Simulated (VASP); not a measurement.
## How a change of volume changes InAs (F-43m)

Wanted: the response of InAs to a change of volume, as a table, with a fit that predicts a row left out.

Program: VASP 6.6.1. Level of theory: PBEsol; plane waves and PAW (In_d, As), in the first sound run; inputs show where later runs differ. Results are calculated unless marked as measured.

**1. The structure**

The structure is cubic, space group F-43m (No. 216). Conventional cell: a = 6.058 Å, b = 6.058 Å, c = 6.058 Å, α = 90.00°, β = 90.00°, γ = 90.00°. Nearest to In lie 4 As at 2.62 Å. Nearest to As lie 4 In at 2.62 Å. Farther neighbours are not listed.

**2. Relax the crystal, PBEsol**

The series starts from the cell that this level prefers, so that zero strain is near zero stress.

This step took 2 runs in a row; the last is shown.

Level: PBEsol; plane waves and PAW (In_d, As).

INCAR

```
SYSTEM = InAs
PREC = Accurate
ENCUT = 450
EDIFF = 1E-07
NELM = 120
ISMEAR = 0
SIGMA = 0.02
LREAL = .FALSE.
ALGO = Normal
GGA = PS
NBANDS = 15
LASPH = .TRUE.
LORBIT = 11
LWAVE = .FALSE.
LCHARG = .FALSE.
KPAR = 16
IBRION = 2
NSW = 40
ISIF = 3
EDIFFG = -0.005
POTIM = 0.4
```

POSCAR

```
InAs
1.0
    0.0000000000      3.0456045430      3.0456045430
    3.0456045430      0.0000000000      3.0456045430
    3.0456045430      3.0456045430      0.0000000000
In As
1 1
Direct
    0.0000000000      0.0000000000      0.0000000000
    0.2500000000      0.2500000000      0.2500000000
```

KPOINTS

```
Automatic mesh
0
Gamma
9 9 9
0 0 0
```

PAW data sets: In_d and As (PBE family, release 64).

Command:

```
> mpirun -np 16 vasp_std
```

The log of the run:

```text
[banner, memory and clock lines left out]
running   16 mpi-ranks, on    1 nodes
[...]
|                                                                             |
|           W    W    AA    RRRRR   N    N  II  N    N   GGGG   !!!           |
|           W    W   A  A   R    R  NN   N  II  NN   N  G    G  !!!           |
|           W    W  A    A  R    R  N N  N  II  N N  N  G       !!!           |
|           W WW W  AAAAAA  RRRRR   N  N N  II  N  N N  G  GGG   !            |
|           WW  WW  A    A  R   R   N   NN  II  N   NN  G    G                |
|           W    W  A    A  R    R  N    N  II  N    N   GGGG   !!!           |
|                                                                             |
|     For optimal performance we recommend to set                             |
|       NCORE = 2 up to number-of-cores-per-socket                            |
|     NCORE specifies how many cores store one orbital (NPAR=cpu/NCORE).      |
|     This setting can greatly improve the performance of VASP for DFT.       |
[...]
|     You enforced a specific xc type in the INCAR file but a different       |
|     [... a line on the potential file left out ...]
|     I HOPE YOU KNOW WHAT YOU ARE DOING!                                     |
|                                                                             |

 LDA part: xc-table for (Slater+PW92), standard interpolation
 POSCAR, INCAR and KPOINTS ok, starting setup
[...]
entering main loop
       N       E                     dE             d eps       ncg     rms          rms(c)
DAV:   1     0.105999339067E+03    0.10600E+03   -0.77527E+03  1050   0.116E+03
DAV:   2    -0.172912698449E+01   -0.10773E+03   -0.10374E+03  1127   0.283E+02
DAV:   3    -0.860209019903E+01   -0.68730E+01   -0.68405E+01  1372   0.745E+01
DAV:   4    -0.877300027284E+01   -0.17091E+00   -0.17088E+00  1349   0.133E+01
[...]
DAV:  12    -0.848898196075E+01    0.26134E-08   -0.57608E-06  1183   0.252E-02    0.840E-03
DAV:  13    -0.848898207491E+01   -0.11416E-06   -0.11745E-06  1407   0.598E-03    0.393E-03
DAV:  14    -0.848898201898E+01    0.55929E-07   -0.64298E-08   967   0.256E-03
   1 F= -.84889820E+01 E0= -.84889609E+01  d E =-.848898E+01
[...]
reached required accuracy - stopping structural energy minimisation
```

The job ended after 6 s (16 MPI ranks of AMD EPYC 7R43, shared host; peak memory 2.5 GiB; 78 s of CPU time).

Lines that name or quote the potential files are left out of all logs, and their timing lines are given in words.

Parts of OUTCAR (step 2):

```text
  Total        0.0020639      0.0020639      0.0020639      0.0000000      0.0000000     -0.0000000
  in kB        0.0585261      0.0585261      0.0585261      0.0000000      0.0000000     -0.0000000
  external PRESSURE =       0.0585261 kB  Pullay stress =       0.0000000 kB

 POSITION                                       TOTAL-FORCE (eV/Angst)
 -----------------------------------------------------------------------------------
      0.00000      0.00000      0.00000        -0.000000     -0.000000     -0.000000
      1.52280      1.52280      1.52280         0.000000      0.000000      0.000000
 -----------------------------------------------------------------------------------
    total drift:                                0.000000      0.000000      0.000000

  FREE ENERGIE OF THE ION-ELECTRON SYSTEM (eV)
  ---------------------------------------------------
  free  energy   TOTEN  =        -8.4889820190 eV

  energy  without entropy=       -8.4889396974  energy(sigma->0) =       -8.48896086

 reached required accuracy - stopping structural energy minimisation

[... 3 further parts left out ...]
[key lines of the parts left out:]
E-fermi :   4.1613
```

Read from the output:

| Item | Value |
| --- | --- |
| energy(sigma→0) of the program | -8.4890 eV |
| stress, compression positive | xx, yy, zz 0.01, 0.01, 0.01 GPa |
| volume | 56.500 Å³ |
| ionic steps | 1 |

**3. Relax at fixed volume, PBEsol**

One member in full: the volume is scaled by 0.94, and the cell is held.

Level: PBEsol; plane waves and PAW (In_d, As).

INCAR, as its differences from that of step 2:

```diff
@@ -15,7 +15,8 @@
 LCHARG = .FALSE.
-KPAR = 16
+KPAR = 4
 IBRION = 2
 NSW = 40
-ISIF = 3
-EDIFFG = -0.005
+ISIF = 2
+EDIFFG = -0.004
 POTIM = 0.4
+MAXMIX = 40
```

POSCAR

```
InAs
1.0
    0.0000000000      2.9834319030      2.9834319030
    2.9834319030      0.0000000000      2.9834319030
    2.9834319030      2.9834319030      0.0000000000
In As
1 1
Direct
    0.0000000000      0.0000000000      0.0000000000
    0.2500000000      0.2500000000      0.2500000000
```

KPOINTS is that of step 2.

Command:

```
> mpirun -np 4 vasp_std
```

The log of the run:

```text
[banner, memory and clock lines left out]
running    4 mpi-ranks, on    1 nodes
[...]
[... a notice as in an earlier step ...]

 LDA part: xc-table for (Slater+PW92), standard interpolation
 POSCAR, INCAR and KPOINTS ok, starting setup
[...]
entering main loop
       N       E                     dE             d eps       ncg     rms          rms(c)
DAV:   1     0.112032528543E+03    0.11203E+03   -0.76421E+03  1050   0.120E+03
DAV:   2    -0.142204572703E+01   -0.11345E+03   -0.10973E+03  1127   0.296E+02
DAV:   3    -0.858213823766E+01   -0.71601E+01   -0.71281E+01  1351   0.770E+01
DAV:   4    -0.875540853163E+01   -0.17327E+00   -0.17322E+00  1275   0.137E+01
[...]
DAV:  13    -0.844881201375E+01   -0.50667E-07   -0.14449E-06  1337   0.651E-03    0.171E-03
DAV:  14    -0.844881187496E+01    0.13880E-06   -0.64802E-08   946   0.225E-03    0.134E-03
DAV:  15    -0.844881192450E+01   -0.49544E-07   -0.76456E-09   672   0.104E-03
   1 F= -.84488119E+01 E0= -.84487908E+01  d E =-.844881E+01
[...]
reached required accuracy - stopping structural energy minimisation
```

The job ended after 9.8 s (4 MPI ranks; peak memory 0.56 GiB).

Parts of OUTCAR (step 3):

```text
  Total        1.3253426      1.3253426      1.3253426      0.0000000      0.0000000      0.0000000
  in kB       39.9816158     39.9816158     39.9816158      0.0000000      0.0000000      0.0000000
  external PRESSURE =      39.9816158 kB  Pullay stress =       0.0000000 kB

 POSITION                                       TOTAL-FORCE (eV/Angst)
 -----------------------------------------------------------------------------------
      0.00000      0.00000      0.00000        -0.000000      0.000000      0.000000
      1.49172      1.49172      1.49172         0.000000     -0.000000     -0.000000
 -----------------------------------------------------------------------------------
    total drift:                                0.000000      0.000000     -0.000000

  FREE ENERGIE OF THE ION-ELECTRON SYSTEM (eV)
  ---------------------------------------------------
  free  energy   TOTEN  =        -8.4488119245 eV

  energy  without entropy=       -8.4487696029  energy(sigma->0) =       -8.44879076

[... 2 parts as in an earlier step ...]

[... 2 further parts left out ...]
[key lines of the parts left out:]
E-fermi :   4.7950
```

This run gave:

| Property | Result |
| --- | --- |
| energy(sigma→0) of the program | -8.4488 eV |
| stress, compression positive | xx, yy, zz 4.00, 4.00, 4.00 GPa |
| ionic steps | 1 |

**4. Band edges, TB-mBJ with spin-orbit coupling**

Short lines in KPOINTS_OPT sample the zone centre along and across the axis, for masses, and the other valleys.

Level: TB-mBJ, spin-orbit coupling; plane waves and PAW (In_d, As).

INCAR

```
SYSTEM = InAs
PREC = Accurate
ENCUT = 450
EDIFF = 1E-06
NELM = 150
ISMEAR = 0
SIGMA = 0.02
LREAL = .FALSE.
ALGO = Normal
METAGGA = MBJ
LASPH = .TRUE.
LNONCOLLINEAR = .TRUE.
MAGMOM = 0 0 0 0 0 0
NBANDS = 28
GGA_COMPAT = .FALSE.
LSORBIT = .TRUE.
LWAVE = .FALSE.
LCHARG = .FALSE.
KPAR = 4
```

POSCAR is that of step 3.

KPOINTS

```
Automatic mesh
0
Gamma
7 7 7
0 0 0
```

KPOINTS_OPT

```
Line mode
6
Line-mode
Reciprocal
  0.00000000   0.00000000   0.00000000
  0.02374140   0.02374140   0.00000000

  0.00000000   0.00000000   0.00000000
  0.00000000  -0.02374140  -0.02374140

  0.31000000   0.31000000   0.00000000
  0.50000000   0.50000000   0.00000000

  0.00000000   0.31000000   0.31000000
  0.00000000   0.50000000   0.50000000

  0.45000000   0.45000000   0.45000000
  0.50000000   0.50000000   0.50000000

  0.45000000   0.00000000   0.00000000
  0.50000000   0.00000000   0.00000000

  0.42500000   0.42500000   0.00000000
  0.42500000   0.44874140   0.02374140

  0.50000000   0.50000000   0.50000000
  0.48321230   0.51678770   0.50000000
```

Command:

```
> mpirun -np 4 vasp_ncl
```

The log of the run:

```text
[banner, memory and clock lines left out]
running    4 mpi-ranks, on    1 nodes
[...]
[... a notice as in an earlier step ...]

 LDA part: xc-table for (None), standard interpolation
 POSCAR, INCAR and KPOINTS ok, starting setup
[...]
entering main loop
       N       E                     dE             d eps       ncg     rms          rms(c)
DAV:   1     0.546822085300E+03    0.54682E+03   -0.72068E+03  1684   0.128E+03
DAV:   2     0.410018774111E+03   -0.13680E+03   -0.13158E+03  1696   0.337E+02
DAV:   3     0.395871815206E+03   -0.14147E+02   -0.13935E+02  2092   0.123E+02
DAV:   4     0.395325274602E+03   -0.54654E+00   -0.54526E+00  2096   0.246E+01
[...]
DAV:  31     0.397356033959E+03    0.15429E-05   -0.15370E-09   888   0.514E-04    0.156E-04
DAV:  32     0.397356027641E+03   -0.63182E-05   -0.10072E-09   888   0.263E-04    0.221E-04
DAV:  33     0.397356027482E+03   -0.15926E-06   -0.71804E-10   888   0.317E-04
   1 F= 0.39735603E+03 E0= 0.39735603E+03  d E =-.146068E-17  mag=    -0.0000    -0.0000    -0.0000
 Start KPOINTS_OPT (optional k-point list driver)
k-point batch [1-30\48]
       N       E                     dE             ncg
DAV:   1     0.196662242342E+04   -0.65221E+04     1688
DAV:   2    -0.221908188162E+04   -0.41857E+04     1692
DAV:   3    -0.271033218071E+04   -0.49125E+03     2072
DAV:   4    -0.273244963603E+04   -0.22117E+02     2064
DAV:   5    -0.273402391751E+04   -0.15743E+01     3192
DAV:   6    -0.273403619542E+04   -0.12278E-01     2360
DAV:   7    -0.273403683112E+04   -0.63570E-03     3016
DAV:   8    -0.273403684927E+04   -0.18142E-04     2384
DAV:   9    -0.273403685024E+04   -0.97135E-06     1596
k-point batch [31-48\48]
       N       E                     dE             ncg
DAV:   1     0.656623198088E+04   -0.74896E+04     1008
DAV:   2     0.408230509437E+04   -0.24839E+04     1008
DAV:   3     0.380088458462E+04   -0.28142E+03     1228
DAV:   4     0.378970597303E+04   -0.11179E+02     1248
DAV:   5     0.378877808672E+04   -0.92789E+00     1952
DAV:   6     0.378877191746E+04   -0.61693E-02     1364
DAV:   7     0.378877163182E+04   -0.28564E-03     1776
DAV:   8     0.378877162301E+04   -0.88058E-05     1548
DAV:   9     0.378877162277E+04   -0.24537E-06      976
```

Wall time 2.2 min (4 MPI ranks); peak memory 1.3 GiB; 8.8 min of CPU time.

OUTCAR, selected parts (step 4):

```text
  LATTYP: Found a face centered cubic cell.
 ALAT       =     5.9668638060

 Subroutine GETGRP returns: Found 24 space group operations
 (whereof 24 operations were pure point group operations)

The static configuration has the point symmetry T_d .

 Found     30 irreducible k-points:

   k-points           NKPTS =     30   k-points in BZ     NKDIM =     30   number of bands    NBANDS=     28

   dimension x,y,z NGX =    30 NGY =   30 NGZ =   30
   dimension x,y,z NGXF=    60 NGYF=   60 NGZF=   60

   ENCUT  =  450.0 eV  33.07 Ry    5.75 a.u.   7.30  7.30  7.30*2*pi/ulx,y,z

   NELECT =      18.0000    total number of electrons

 E-fermi :   5.1629

 k-point     1 :       0.0000    0.0000    0.0000
  band No.  band energies     occupation
    ...
     14       4.7300      1.00000
     15       5.0507      1.00000
     16       5.0507      1.00000
     17       5.0507      1.00000
     18       5.0507      1.00000
     19       5.8777      0.00000
     20       5.8777      0.00000
     21       9.0164      0.00000
     22       9.0164      0.00000
     23       9.4477      0.00000
    ...

 k-point     2 :       0.1429    0.0000    0.0000
  band No.  band energies     occupation
    ...
     14       3.1229      1.00000
     15       4.6018      1.00000
     16       4.6018      1.00000
     17       4.8125      1.00000
     18       4.8237      1.00000
     19       6.9202      0.00000
     20       6.9202      0.00000
     21       9.4319      0.00000
     22       9.4319      0.00000
     23       9.7137      0.00000
    ...

  Total      -62.3345469    -62.3345469    -62.3345469      0.0000000      0.0000000     -0.0000000
  in kB    -1880.4465999  -1880.4465999  -1880.4465999      0.0000000      0.0000000     -0.0000000
  external PRESSURE =   -1880.4465999 kB  Pullay stress =       0.0000000 kB

 POSITION                                       TOTAL-FORCE (eV/Angst)
 -----------------------------------------------------------------------------------
      0.00000      0.00000      0.00000        -0.000000     -0.000000     -0.000000
      1.49172      1.49172      1.49172         0.000000      0.000000      0.000000
 -----------------------------------------------------------------------------------
    total drift:                                0.000000      0.000000      0.000000

  FREE ENERGIE OF THE ION-ELECTRON SYSTEM (eV)
  ---------------------------------------------------
  free  energy   TOTEN  =       397.3560274820 eV

  energy  without entropy=      397.3560274820  energy(sigma->0) =      397.35602748

 Spin-Orbit-Coupling matrix elements
 Ion:    1  E_soc:     -0.0680753
 Ion:    2  E_soc:     -0.0232296

[... 1 part as in an earlier step ...]

[... 7 further parts left out ...]
```

**5. Band edges, r2SCAN**

Short lines in KPOINTS_OPT sample the zone centre along and across the axis, for masses, and the other valleys.

Level: r2SCAN; plane waves and PAW (In_d, As).

INCAR

```
SYSTEM = InAs
PREC = Accurate
ENCUT = 450
EDIFF = 1E-06
NELM = 100
ISMEAR = 0
SIGMA = 0.02
LREAL = .FALSE.
ALGO = Normal
METAGGA = R2SCAN
LASPH = .TRUE.
NBANDS = 14
LWAVE = .FALSE.
LCHARG = .FALSE.
KPAR = 4
```

POSCAR is that of step 4.

KPOINTS is that of step 4.

KPOINTS_OPT is that of step 4.

Command:

```
> mpirun -np 4 vasp_std
```

The log of the run:

```text
[... set-up lines as in an earlier step ...]
 entering main loop
       N       E                     dE             d eps       ncg     rms          rms(c)
DAV:   1     0.810073541920E+02    0.81007E+02   -0.80662E+03   572   0.132E+03
DAV:   2    -0.335563894629E+02   -0.11456E+03   -0.11049E+03   608   0.318E+02
DAV:   3    -0.411683560219E+02   -0.76120E+01   -0.75708E+01   722   0.863E+01
DAV:   4    -0.413726703474E+02   -0.20431E+00   -0.20425E+00   690   0.153E+01
[...]
DAV:  11    -0.379991266930E+02   -0.48578E-04   -0.68636E-05   712   0.631E-02    0.392E-02
DAV:  12    -0.379991006479E+02    0.26045E-04   -0.50379E-05   620   0.777E-02    0.218E-02
DAV:  13    -0.379991003065E+02    0.34142E-06   -0.75464E-06   656   0.163E-02
   1 F= -.37999100E+02 E0= -.37999100E+02  d E =-.478852E-13
 Start KPOINTS_OPT (optional k-point list driver)
k-point batch [1-20\48]
       N       E                     dE             ncg
DAV:   1     0.555727554544E+03   -0.37234E+04      560
DAV:   2    -0.174813556312E+04   -0.23039E+04      578
DAV:   3    -0.191477642989E+04   -0.16664E+03      728
DAV:   4    -0.191949044126E+04   -0.47140E+01      694
DAV:   5    -0.191967324897E+04   -0.18281E+00      838
DAV:   6    -0.191967713821E+04   -0.38892E-02      728
DAV:   7    -0.191967727980E+04   -0.14159E-03      820
DAV:   8    -0.191967728168E+04   -0.18762E-05      464
DAV:   9    -0.191967728183E+04   -0.14582E-06      388
[...]
k-point batch [41-48\48]
       N       E                     dE             ncg
DAV:   1     0.630359235125E+04   -0.38629E+04      224
DAV:   2     0.539281829996E+04   -0.91077E+03      236
DAV:   3     0.532675343512E+04   -0.66065E+02      302
DAV:   4     0.532517274094E+04   -0.15807E+01      258
DAV:   5     0.532508450939E+04   -0.88232E-01      368
DAV:   6     0.532508321768E+04   -0.12917E-02      276
DAV:   7     0.532508315347E+04   -0.64204E-04      378
DAV:   8     0.532508315302E+04   -0.45073E-06      218
```

Wall time 35 s (4 MPI ranks); peak memory 0.59 GiB.

OUTCAR, selected parts (step 5):

```text
  Total        1.6061988      1.6061988      1.6061988     -0.0000000      0.0000000     -0.0000000
  in kB       48.4542065     48.4542065     48.4542065     -0.0000000      0.0000000     -0.0000000
  external PRESSURE =      48.4542065 kB  Pullay stress =       0.0000000 kB

 POSITION                                       TOTAL-FORCE (eV/Angst)
 -----------------------------------------------------------------------------------
      0.00000      0.00000      0.00000         0.000000      0.000000     -0.000000
      1.49172      1.49172      1.49172        -0.000000     -0.000000      0.000000
 -----------------------------------------------------------------------------------
    total drift:                               -0.000003     -0.000003     -0.000003

  FREE ENERGIE OF THE ION-ELECTRON SYSTEM (eV)
  ---------------------------------------------------
  free  energy   TOTEN  =       -37.9991003065 eV

  energy  without entropy=      -37.9991003065  energy(sigma->0) =      -37.99910031

[... 1 part as in an earlier step ...]

[... 2 further parts left out ...]
[key lines of the parts left out:]
E-fermi :   4.7860
```

Read from the output:

| Property | Result |
| --- | --- |
| energy(sigma→0) of the program | -37.9991 eV |
| stress, compression positive | xx, yy, zz 4.85, 4.85, 4.85 GPa |

The run ends at a pressure of 4.85 GPa.

[end of part 1 of 2]

[Lines on the potential files, build, host, timing and source positions are cut from VASP's logs without a mark.]

[Logs are printed without paths, hosts, clocks, repeated set-up lines and the standing remarks that a program may print on its own settings, such as how far it seeks lower states.]

[Hosts, paths, dates, database ids (printed as entryN), source tags and the programs' standing remarks are cut or masked in the printed files.]

[In band tables of VASP the shares of atoms and orbitals are scaled to a sum of 1 inside the atoms' spheres.]
